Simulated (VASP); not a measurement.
# Si2B2Cl (a cell with a defect) in VASP: a series of runs, part 3 of 3

VASP 6.6.1.

### 5 Molecular dynamics, PBE

File INCAR:

```
ALGO     = Normal         # electronic algorithm
ANDERSEN_PROB= 0.0          
EDIFF    = 1E-5           # SCF threshold, eV
ENCUT    = 520            # plane-wave cutoff, eV
GGA      = PE             # functional
IBRION   = 0              # ionic algorithm
ISIF     = 2              # what is computed and relaxed
ISMEAR   = 0              # smearing method
ISYM     = 0            
LASPH    = True           # aspherical terms in the spheres
LCHARG   = True           # write CHGCAR
LREAL    = False          # projectors in reciprocal space
LWAVE    = False          # write WAVECAR
MDALGO   = 1            
NELM     = 100            # most SCF steps
NELMIN   = 4            
NSW      = 30             # ionic steps
POTIM    = 3.0            # step
PREC     = Accurate       # precision mode
RANDOM_SEED= 101090 0 0   
SIGMA    = 0.1            # smearing width, eV
TEBEG    = 300.0        
TEEND    = 300.0
```

File KPOINTS:

```
k-points
0
Gamma
  4 4 3
```

File POSCAR:

```
Si2B2Cl
1.0
   -2.7089680000     -0.1000930000      2.8614160000
    2.6621470000      0.1641010000      2.8145950000
    0.2641940000      5.4162570000      0.0640080000
Si B Cl
2 2 1
Direct
    0.9700700000      0.9910610000      0.0204150000
    0.4954920000      0.5015910000      0.4921690000
    0.9892620000      0.9804760000      0.4828730000
    0.5087670000      0.4981490000      0.9998000000
    0.1220150000      0.3957640000      0.7477710000
```

Potentials or basis: VASP PAW PBE potentials, release 64 (Si, B, Cl).

Launch:

```sh
$ cat potpaw_PBE.64/Si/POTCAR potpaw_PBE.64/B/POTCAR potpaw_PBE.64/Cl/POTCAR > POTCAR
$ mpirun -np 1 vasp_std > vasp.out
```

OUTCAR:

```text
EDIFF = 1E-5
   ENCUT = 520
   GGA = PE
   IBRION = 0
   ISIF = 2
   ISMEAR = 0
   ISYM = 0
   LASPH = True
   LREAL = False
   NELM = 100
   NELMIN = 4
   NSW = 30
   POTIM = 3.0
   PREC = Accurate
   TEBEG = 300.0

 ion  position               nearest neighbor table
   1  0.970  0.991  0.020-   5 2.19   3 2.50   4 2.60   5 2.90
   2  0.495  0.502  0.492-   5 2.11   3 2.65   5 2.76
   3  0.989  0.980  0.483-   5 2.31   1 2.50   2 2.65
   4  0.509  0.498  1.000-   5 2.07   1 2.60
   5  0.122  0.396  0.748-   4 2.07   2 2.11   1 2.19   3 2.31   2 2.76   1 2.90

IMPORTANT INFORMATION: All symmetrisations will be switched off!
NOSYMM: (Re-)initialisation of all symmetry stuff for point group C_1.

----------------------------------------------------------------------------------------

                                     Primitive cell

  volume of cell :      82.3456

  direct lattice vectors                    reciprocal lattice vectors
    -2.708968000 -0.100093000  2.861416000    -0.185001668  0.006960914  0.174575504
     2.662147000  0.164101000  2.814595000     0.188286667 -0.011286153  0.177860503
     0.264194000  5.416257000  0.064008000    -0.009123534  0.185099933 -0.002162619

  length of vectors
     3.941602182  3.877615350  5.423074348     0.254461545  0.259255867  0.185337263

  position of ions in fractional coordinates (direct lattice)
[... 389 lines left out ...]
  ---------------------------------------------------
  free energy    TOTEN  =       -19.42150380 eV

  energy without entropy =      -19.40452588  energy(sigma->0) =      -19.41301484

 E-fermi :   4.9815     XC(G=0):  -9.4614

 val. band max:        4.9600342512   @ k =   0.2500  -0.2500   0.3333
 cond. band min:       5.0151449611   @ k =  -0.2500  -0.0000   0.3333
 fundamental gap:      0.0551107099
 Fermi energy:         4.9815158427

 k-point     1 :       0.0000    0.0000    0.0000
  band No.  band energies     occupation
      1     -14.5922      2.00000
      2      -5.6270      2.00000
      3      -4.9836      2.00000
      4      -3.9387      2.00000
      5      -2.1414      2.00000
      6      -1.2835      2.00000
      7       0.6379      2.00000
      8       2.0374      2.00000
      9       3.4262      2.00000
     10       5.2498      0.00015
     11       5.6451      0.00000
     12       6.5342      0.00000
     13       6.9072      0.00000
     14       7.7137      0.00000
[... 377 lines left out ...]
      1     -14.3688      2.00000
      2      -6.7918      2.00000
      3      -5.0967      2.00000
      4      -3.1883      2.00000
      5      -1.9287      2.00000
      6      -0.8978      2.00000
      7       0.8594      2.00000
      8       1.8413      2.00000
      9       2.9585      2.00000
     10       4.1656      2.00000
     11       4.9600      1.23872
     12       5.8444      0.00000
     13       7.2479      0.00000
     14       7.6496      0.00000

 [... further k-points ...]

------------------------ aborting loop because EDIFF is reached ----------------------------------------

  FORCE on cell =-STRESS in cart. coord.  units (eV):
  Direction    XX          YY          ZZ          XY          YZ          ZX
  --------------------------------------------------------------------------------------
  -------------------------------------------------------------------------------------
  Total        6.8717005      1.0174503      4.8339247     -2.8747037     -2.8056725     -3.0691394
  in kB      133.7009877     19.7962802     94.0524850    -55.9324024    -54.5892808    -59.7154910
  external PRESSURE =      82.5165843 kB  Pullay stress =       0.0000000 kB
[... 26 lines left out ...]
  ENERGY OF THE ELECTRON-ION-THERMOSTAT SYSTEM (eV)
  ---------------------------------------------------
% ion-electron   TOTEN  =       -19.421504  see above
  kinetic energy EKIN   =         3.273397
  kin. lattice  EKIN_LAT=         0.000000  (temperature 6330.99 K)
  nose potential ES     =         0.000000
  nose kinetic   EPS    =         0.000000
  ---------------------------------------------------
  total energy   ETOTAL =       -16.148107 eV
```

OSZICAR:

```text
N       E                     dE             d eps       ncg     rms          rms(c)
DAV:   1     0.744362377448E+02    0.74436E+02   -0.86343E+03   728   0.122E+03
DAV:   2    -0.949304095367E+01   -0.83929E+02   -0.82232E+02   914   0.195E+02
DAV:   3    -0.165947305627E+02   -0.71017E+01   -0.70216E+01  1028   0.571E+01
[... 227 lines left out ...]
DAV:   3    -0.194209982926E+02   -0.39573E-03   -0.49028E-03   926   0.547E-01    0.316E-01
DAV:   4    -0.194214113616E+02   -0.41307E-03   -0.10020E-03  1010   0.248E-01    0.122E-01
DAV:   5    -0.194215001681E+02   -0.88806E-04   -0.97898E-05   884   0.918E-02    0.296E-02
DAV:   6    -0.194215038049E+02   -0.36369E-05   -0.86263E-06   622   0.231E-02
     30 T=  6331. E= -.16148107E+02 F= -.19421504E+02 E0= -.19413015E+02  EK= 0.32734E+01 SP= 0.00E+00 SK= 0.00E+00
```

Run time: 3 min. Hardware: 1 thread of Intel Xeon 6975P-C (Granite Rapids), shared host; peak memory 0.22 GiB.

Step by step:
```
step  potential energy change (eV)  largest force (eV/Å)  pressure (GPa)  volume (Å³)  temperature (K)
   1                        0.0000                3.4550           -3.45        82.35              292
   2                       -0.0659                3.3586           -3.64        82.35              419
   3                       -0.2300                3.2139           -4.17        82.35              736
   4                       -0.4904                3.0509           -4.98        82.35             1240
   5                       -0.8442                2.9099           -5.91        82.35             1922
   6                       -1.2806                2.8305           -6.71        82.35             2761
   7                       -1.7634                2.8261           -6.99        82.35             3685
   8                       -2.2178                2.8212           -6.11        82.35             4543
   9                       -2.5132                3.2630           -3.86        82.35             5094
  10                       -2.5966                5.7441           -0.63        82.35             5290
  11                       -2.7241                6.8108            2.40        82.35             5527
  12                       -2.9111                5.2340            4.63        82.35             5836
  13                       -2.8535                7.2878            6.68        82.35             5750
  14                       -2.7944                8.6280            7.33        82.35             5699
  15                       -3.0902                6.2243            5.63        82.35             6216
  16                       -3.3647                4.1201            3.43        82.35             6746
  17                       -3.4250                3.6145            1.49        82.35             6901
  18                       -3.3663                3.3503            0.00        82.35             6795
  19                       -3.2747                3.2461           -1.20        82.35             6633
  20                       -3.2026                2.4852           -2.00        82.35             6493
  21                       -3.1378                1.6305           -2.31        82.35             6358
  22                       -3.0678                1.7719           -1.66        82.35             6239
  23                       -3.0369                1.6422           -0.83        82.35             6181
  24                       -3.0399                1.5872            0.61        82.35             6188
  25                       -3.0533                2.2203            2.14        82.35             6207
  26                       -3.0468                2.6539            3.73        82.35             6196
  27                       -3.0250                2.8529            5.09        82.35             6152
  28                       -2.9915                3.0590            6.23        82.35             6100
  29                       -3.0114                3.3773            7.31        82.35             6135
  30                       -3.1102                3.9063            8.25        82.35             6331
```

Caveat: the k mesh is coarse (spacing up to 0.41 Å⁻¹), so the values aren't converged.
